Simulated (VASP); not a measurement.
# YSc (F-43m) in VASP: notebook

The runs below take YSc through single point, with PBE0.

Everything below comes from runs of VASP 6.6.1. Logs are shortened: lines on timing, memory, paths and dates and some standing lists are left out, and cuts for length are marked.

### Step 1. The cell of the first run

The structure is cubic, space group F-43m (No. 216). Conventional cell: a = 5.668 Å, b = 5.668 Å, c = 5.668 Å, α = 90.00°, β = 90.00°, γ = 90.00°. Within 3.2 Å of Y (site symmetry -43m) lie 4 Sc at 2.45 Å. Sc (site symmetry -43m) has 4 Y at 2.45 Å within 3.2 Å.

### Step 2. Single point, PBE0

Contents of POSCAR:

```
YSc
1.0
    0.0000000000      2.8337807000      2.8337807000
    2.8337807000      0.0000000000      2.8337807000
    2.8337807000      2.8337807000      0.0000000000
Y Sc
1 1
Direct
    0.2500000000      0.2500000000      0.2500000000
    0.0000000000      0.0000000000      0.0000000000
```

Contents of INCAR.step1:

```
PREC = Accurate ; ENCUT = 520
EDIFF = 1E-5 ; ISMEAR = 0
SIGMA = 0.1 ; LREAL = False
LASPH = True ; NELM = 80
ALGO = Normal ; ISIF = 2
LWAVE = True ; LCHARG = False
NBANDS = 18 ; GGA = PE
```

Contents of INCAR.step2:

```
PREC = Accurate ; ENCUT = 520
EDIFF = 1E-6 ; ISMEAR = 0
SIGMA = 0.1 ; LREAL = False
LASPH = True ; NELM = 80
ALGO = Normal ; ISIF = 2
LWAVE = False ; LCHARG = False
GGA = PE ; LHFCALC = True
AEXX = 0.25 ; PRECFOCK = Normal
NBANDS = 18 ; ISTART = 1
```

Contents of KPOINTS:

```
regular mesh
0
Gamma
  4 4 4
```

Potentials or basis: VASP PAW PBE potentials, release 64 (Y_sv, Sc_sv).

Run with:

```
$ cat potpaw_PBE.64/Y_sv/POTCAR potpaw_PBE.64/Sc_sv/POTCAR > POTCAR
$ cp INCAR.step1 INCAR
$ mpirun -np 1 vasp_std > vasp.out
$ cp INCAR.step2 INCAR
$ mpirun -np 1 vasp_std > vasp.out
```

OUTCAR:

```text
PREC = Accurate
   ENCUT = 520
   EDIFF = 1E-6
   ISMEAR = 0
   LREAL = False
   LASPH = True
   NELM = 80
   ISIF = 2
   GGA = PE
   LHFCALC = True
   AEXX = 0.25
   PRECFOCK = Normal
   ISTART = 1

 ion  position               nearest neighbor table
   1  0.250  0.250  0.250-   2 2.45   2 2.45   2 2.45   2 2.45
   2  0.000  0.000  0.000-   1 2.45   1 2.45   1 2.45   1 2.45

  LATTYP: Found a face centered cubic cell.
 ALAT       =     5.6675614000

  Lattice vectors:

 A1 = (   0.0000000000,   2.8337807000,   2.8337807000)
 A2 = (   2.8337807000,   0.0000000000,   2.8337807000)
 A3 = (   2.8337807000,   2.8337807000,   0.0000000000)

Analysis of symmetry for initial positions (statically):
=====================================================================
 Subroutine PRICEL returns:
 Original cell was already a primitive cell.

 Routine SETGRP: Setting up the symmetry group for a
 face centered cubic supercell.

 Subroutine GETGRP returns: Found 24 space group operations
 (whereof 24 operations were pure point group operations)
 out of a pool of 48 trial point group operations.

The static configuration has the point symmetry T_d .

Analysis of symmetry for dynamics (positions and initial velocities):
=====================================================================
 Subroutine PRICEL returns:
 Original cell was already a primitive cell.

 Routine SETGRP: Setting up the symmetry group for a
 face centered cubic supercell.

 Subroutine GETGRP returns: Found 24 space group operations
 (whereof 24 operations were pure point group operations)
 out of a pool of 48 trial point group operations.

The dynamic configuration has the point symmetry T_d .

 Subroutine INISYM returns: Found 24 space group operations
 (whereof 24 operations are pure point group operations),
 and found     1 'primitive' translations

----------------------------------------------------------------------------------------

                                     Primitive cell

  volume of cell :      45.5123

  direct lattice vectors                    reciprocal lattice vectors
     0.000000000  2.833780700  2.833780700    -0.176442729  0.176442729  0.176442729
     2.833780700  0.000000000  2.833780700     0.176442729 -0.176442729  0.176442729
     2.833780700  2.833780700  0.000000000     0.176442729  0.176442729 -0.176442729

  length of vectors
     4.007571099  4.007571099  4.007571099     0.305607771  0.305607771  0.305607771

  position of ions in fractional coordinates (direct lattice)
     0.250000000  0.250000000  0.250000000
     0.000000000  0.000000000  0.000000000

  ion indices of the primitive-cell ions
   primitive index   ion index
                 1           1
                 2           2

----------------------------------------------------------------------------------------

 KPOINTS: regular mesh

Automatic generation of k-mesh.
 Grid dimensions read from file:
 generate k-points for:    4    4    4

 Generating k-lattice:

  Cartesian coordinates                     Fractional coordinates (reciprocal lattice)
    -0.044110682  0.044110682  0.044110682     0.250000000  0.000000000  0.000000000
     0.044110682 -0.044110682  0.044110682     0.000000000  0.250000000  0.000000000
     0.044110682  0.044110682 -0.044110682     0.000000000  0.000000000  0.250000000

  Length of vectors
     0.076401943  0.076401943  0.076401943

  Shift w.r.t. Gamma in fractional coordinates (k-lattice)
     0.000000000  0.000000000  0.000000000

 Subroutine IBZKPT returns following result:
 ===========================================

 Found      8 irreducible k-points:

 Following reciprocal coordinates:
            Coordinates               Weight
  0.000000  0.000000  0.000000      1.000000
  0.250000  0.000000  0.000000      8.000000
  0.500000  0.000000  0.000000      4.000000
  0.250000  0.250000  0.000000      6.000000
  0.500000  0.250000  0.000000     24.000000
 -0.250000  0.250000  0.000000     12.000000
  0.500000  0.500000  0.000000      3.000000
 -0.250000  0.500000  0.250000      6.000000
   k-points           NKPTS =      8   k-points in BZ     NKDIM =     64   number of bands    NBANDS=     18
   number of dos      NEDOS =    301   number of ions     NIONS =      2
   total plane-waves  NPLWV =  27000
   dimension x,y,z NGX =    30 NGY =   30 NGZ =   30
   dimension x,y,z NGXF=    60 NGYF=   60 NGZF=   60
   ions per type =               1   1
   NGX,Y,Z   is equivalent  to a cutoff of  12.44, 12.44, 12.44 a.u.
   NGXF,Y,Z  is equivalent  to a cutoff of  24.89, 24.89, 24.89 a.u.
 SYSTEM =  unknown system
   PREC   = accura    normal or accurate (medium, high low for compatibility)
   ISTART =      1    job   : 0-new  1-cont  2-samecut
   ICHARG =      0    charge: 1-file 2-atom 10-const
   ISPIN  =      1    spin polarized calculation?
   LNONCOLLINEAR =      F non collinear calculations
   LSORBIT =      F    spin-orbit coupling
   LASPH  =      T    aspherical Exc in radial PAW
   ENCUT  =  520.0 eV  38.22 Ry    6.18 a.u.   7.45  7.45  7.45*2*pi/ulx,y,z
   NELM   =     80;   NELMIN=  2; NELMDL=  0     # of ELM steps
   EDIFF  = 0.1E-05   stopping-criterion for ELM
   LREAL  =      F    real-space projection
   EDIFFG = 0.1E-04   stopping-criterion for IOM
   NSW    =      0    number of steps for IOM
   IBRION =     -1    ionic relax: 0-MD 1-quasi-New 2-CG
   NFREE  =      0    steps in history (QN), initial steepest desc. (CG)
   ISIF   =      2    stress and relaxation
   ISYM   =      3    0-nonsym 1-usesym 2-fastsym
   POTIM  = 0.5000    time-step for ionic-motion
   TEBEG  =    0.0;   TEEND  =   0.0 temperature during run
   PSTRESS=    0.0 pullay stress
   NELECT =      22.0000    total number of electrons
   NUPDOWN=      -1.0000    fix difference up-down
   EMIN   =  10.00;   EMAX   =-10.00  energy-range for DOS
   EFERMI =   0.00;   METHOD = LEGACY
   ISMEAR =     0;   SIGMA  =   0.10  broadening in eV -4-tet -1-fermi 0-gaus
   EFERMI_NEDOS =   21; number of points for ismear=-14 and -15
   IALGO  =     38    algorithm
   IMIX   =      1    mixing-type and parameters
     AMIX     =   0.40;   BMIX     =  1.00
     AMIX_MAG =   1.60;   BMIX_MAG =  1.00
  volume/ion in A,a.u.               =      22.76       153.57
  Fermi-wavevector in a.u.,A,eV,Ry     =   1.284812  2.427942 22.459697  1.650741
  Thomas-Fermi vector in A             =   2.416983
   LORBIT       =      0    0 simple, 1 ext, 2 COOP (PROOUT), +10 PAW based schemes
   GGA     = PE    functional components
   LHFCALC =     T    Hartree Fock is set to
   PRECFOCK=normal    Normal, Fast or Accurate (Low or Medium for compatibility)
   ENCUT4O =  -1.0   cutoff for four orbital integrals eV
   NKREDX  =     1    reduce k-point grid by
   NKREDY  =     1    reduce k-point grid by
   NKREDZ  =     1    reduce k-point grid by
   AEXX    =    0.2500 exact exchange contribution
   HFSCREEN=    0.0000 screening length (either q_TF or 0.3 A-1)
   HFSCREENC=   0.0000 screening length for correlation (either q_TF or 0.3 A-1)
   ENCUTFOCK=  -1.0 apply spherical cutoff to Coloumb kernel
   IVDW    =     0    specifies the selected vdW correction
   LEPSILON=     F    determine dielectric tensor
   LRPA    =     F    only Hartree local field effects (RPA)
 non-spin polarized calculation
 Gauss-broadening in eV      SIGMA  =   0.10
  energy-cutoff  :      520.00
  volume of cell :       45.51
 maximum number of plane-waves:      1243
 NGX is ok and might be reduce to    30
  NGX = 24; NGY = 24; NGZ = 24

 number of electron      21.9999999 magnetization

 Free energy of the ion-electron system (eV)
  ---------------------------------------------------
  ext. energy  EPLUGINS =         0.00000000
  ---------------------------------------------------
  free energy    TOTEN  =       -11.14793746 eV

  energy without entropy =      -11.13759055  energy(sigma->0) =      -11.14276400

 E-fermi :   4.9312     XC(G=0):  -8.1929

 val. band max:        4.0550644260   @ k =   0.2500   0.2500   0.0000
 cond. band min:       4.9460918773   @ k =  -0.2500   0.2500   0.0000
 fundamental gap:      0.8910274513
 Fermi energy:         4.9312123428

 k-point     1 :       0.0000    0.0000    0.0000
  band No.  band energies     occupation
      1     -49.3497      2.00000
      2     -41.8489      2.00000
      3     -26.7300      2.00000
      4     -26.7300      2.00000
      5     -26.7300      2.00000
      6     -20.6415      2.00000
[... 10 lines left out ...]
     17       8.5306      0.00000
     18      12.6961      0.00000

 k-point     2 :       0.2500    0.0000    0.0000
  band No.  band energies     occupation
      1     -49.3298      2.00000
      2     -41.8865      2.00000
      3     -26.7654      2.00000
      4     -26.7654      2.00000
      5     -26.7221      2.00000
      6     -20.6777      2.00000
[... 10 lines left out ...]
     17       8.5464      0.00000
     18      12.4353      0.00000

 k-point     3 :       0.5000    0.0000    0.0000
  band No.  band energies     occupation
      1     -49.3098      2.00000
      2     -41.9240      2.00000
      3     -26.7998      2.00000
      4     -26.7998      2.00000
      5     -26.7204      2.00000
      6     -20.6939      2.00000
[... 10 lines left out ...]
     17       9.8487      0.00000
     18      11.9527      0.00000

 k-point     4 :       0.2500    0.2500    0.0000
  band No.  band energies     occupation
      1     -49.3232      2.00000
      2     -41.8991      2.00000
      3     -26.8103      2.00000
      4     -26.8103      2.00000
      5     -26.6484      2.00000
      6     -20.7812      2.00000
[... 10 lines left out ...]
     17       8.6739      0.00000
     18      11.0591      0.00000

 k-point     5 :       0.5000    0.2500    0.0000
  band No.  band energies     occupation
      1     -49.3032      2.00000
      2     -41.9365      2.00000
      3     -26.8972      2.00000
      4     -26.8444      2.00000
      5     -26.5895      2.00000
      6     -20.7989      2.00000
[... 10 lines left out ...]
     17       9.1133      0.00000
     18      11.4816      0.00000

 k-point     6 :      -0.2500    0.2500    0.0000
  band No.  band energies     occupation
      1     -49.3099      2.00000
      2     -41.9240      2.00000
      3     -26.8914      2.00000
      4     -26.8002      2.00000
      5     -26.6217      2.00000
      6     -20.7366      2.00000
[... 10 lines left out ...]
     17       8.6817      0.00000
     18      10.6531      0.00000

 k-point     7 :       0.5000    0.5000    0.0000
  band No.  band energies     occupation
      1     -49.2965      2.00000
      2     -41.9490      2.00000
      3     -26.8880      2.00000
      4     -26.8880      2.00000
      5     -26.5687      2.00000
      6     -20.9009      2.00000
[... 10 lines left out ...]
     17      11.1700      0.00000
     18      11.2180      0.00000

 k-point     8 :      -0.2500    0.5000    0.2500
  band No.  band energies     occupation
      1     -49.2966      2.00000
      2     -41.9489      2.00000
      3     -26.9168      2.00000
      4     -26.8915      2.00000
      5     -26.5404      2.00000
      6     -20.8119      2.00000
[... 10 lines left out ...]
     17      10.3748      0.00000
     18      11.6868      0.00000

------------------------ aborting loop because EDIFF is reached ----------------------------------------

  FORCE on cell =-STRESS in cart. coord.  units (eV):
  Direction    XX          YY          ZZ          XY          YZ          ZX
  --------------------------------------------------------------------------------------
  -------------------------------------------------------------------------------------
  Total        2.1777859      2.1777859      2.1777859      0.0000000      0.0000000     -0.0000000
  in kB       76.6649834     76.6649834     76.6649834      0.0000000      0.0000000     -0.0000000
  external PRESSURE =      76.6649834 kB  Pullay stress =       0.0000000 kB

 VOLUME and BASIS-vectors are now :
 -----------------------------------------------------------------------------
  energy-cutoff  :      520.00
  volume of cell :       45.51
      direct lattice vectors                 reciprocal lattice vectors
     0.000000000  2.833780700  2.833780700    -0.176442729  0.176442729  0.176442729
     2.833780700  0.000000000  2.833780700     0.176442729 -0.176442729  0.176442729
     2.833780700  2.833780700  0.000000000     0.176442729  0.176442729 -0.176442729

 POSITION                                       TOTAL-FORCE (eV/Angst)
 -----------------------------------------------------------------------------------
      1.41689      1.41689      1.41689        -0.000000      0.000000      0.000000
      0.00000      0.00000      0.00000         0.000000     -0.000000      0.000000
 -----------------------------------------------------------------------------------
    total drift:                               -0.000036      0.000063      0.000015

  FREE ENERGIE OF THE ION-ELECTRON SYSTEM (eV)
  ---------------------------------------------------
  free  energy   TOTEN  =       -11.1479374639 eV

  energy  without entropy=      -11.1375905453  energy(sigma->0) =      -11.14276400
```

Wall time 18 min (1 thread of Intel Xeon Platinum 8375C at 2.90GHz (Ice Lake), shared host); peak memory 0.19 GiB.

Results:

| Property | Result |
| --- | --- |
| Free energy | -11.1479 eV |
| Pressure | 7.7 GPa |
| Band gap on the k mesh | zero (bands 11 and 12 overlap by 2.76 eV) |

Levels at points of the mesh, in eV from the Fermi level:
```tsv
k point	band 8	band 9	band 10	band 11	band 12	band 13	band 14	band 15
(0.00, 0.00, 0.00)	-25.57	-6.04	-1.90	-1.90	1.17	1.17	1.17	3.60
(0.50, 0.00, 0.00)	-25.48	-2.80	-1.82	-1.82	-1.74	0.91	0.91	2.61
(0.50, 0.50, 0.00)	-25.35	-3.85	-3.44	1.02	1.02	1.95	2.36	2.55
```

Caveat: the k points lie up to 0.48 Å⁻¹ apart, too coarse for converged energies and pressures of a metal; the PAW data sets were made with another functional, which shifts forces and pressure a little.

(Part 1 of 2 ends here.)
